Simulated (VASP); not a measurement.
Computed with PBE GGA, VASP's PBE PAW potentials (set 64) (plane waves; VASP).

The input files of a VASP run:

POSCAR:
```
Fe
1
   -1.4529930000     1.4529930000     1.4529930000
    1.4529930000    -1.4529930000     1.4529930000
    1.4529930000     1.4529930000    -1.4529930000
Fe
1
Direct
  0.0000000000   0.0000000000   0.0000000000
```

### INCAR
```
ALGO=Normal
EDIFF=1E-6
ENCUT=300
GGA=PE
ISIF=2
ISMEAR=-1
ISPIN=2
LASPH=.TRUE.
LCHARG=.FALSE.
LMAXMIX=4
LORBIT=11
LREAL=.FALSE.
LWAVE=.FALSE.
NBANDS=68
NELM=100
PREC=Accurate
SIGMA=0.1
SYSTEM=Fe
```

### KPOINTS
```
Automatic
0
Gamma
13 13 13
```

POTCAR, in this order: Fe (PBE.64 set). Program: vasp_std. The INCAR's line for the spin-polarised start is left out here.

At this cut-off the stress carries a Pulay error, which pulls relaxed volumes low. The run has a spin-polarised start.

What does the run give for the energy per atom (σ→0), cell moment, pressure, band gap (on the k-mesh)?

```json
{
 "energy per atom (σ→0)": "-8.209 eV/atom",
 "cell_moment": "2.36 μB",
 "band gap (on the k-mesh)": "none (metal, semimetal or under 0.01 eV)",
 "pressure": "-11.16 GPa"
}
```

### OSZICAR
```
...
DAV:   8    -0.823432684164E+01    0.82824E-02   -0.55303E-03 25492   0.110E-01    0.130E+00
DAV:   9    -0.822822653259E+01    0.61003E-02   -0.85015E-03 26756   0.114E-01    0.263E-01
DAV:  10    -0.822802028550E+01    0.20625E-03   -0.62405E-04 25180   0.670E-02    0.288E-02
DAV:  11    -0.822803246245E+01   -0.12177E-04   -0.15096E-05 24376   0.107E-02    0.346E-02
DAV:  12    -0.822802755617E+01    0.49063E-05   -0.35039E-06 24476   0.314E-03    0.127E-02
DAV:  13    -0.822802875976E+01   -0.12036E-05   -0.11712E-07 14788   0.773E-04    0.769E-03
DAV:  14    -0.822802956686E+01   -0.80710E-06   -0.43168E-07 13280   0.999E-04
   1 F= -.82280296E+01 E0= -.82090393E+01  d E =-.379805E-01  mag=     2.3593
```

The structure is ferromagnetic bcc Fe from a computed database's entry, with the cell scaled away from the database's size; how it stands against other phases isn't given here. The cell was not relaxed at this level: it is stretched, hence the large negative pressure. The run is one of a series of settings (NBANDS = 68 against the base run), some of them coarse on purpose.
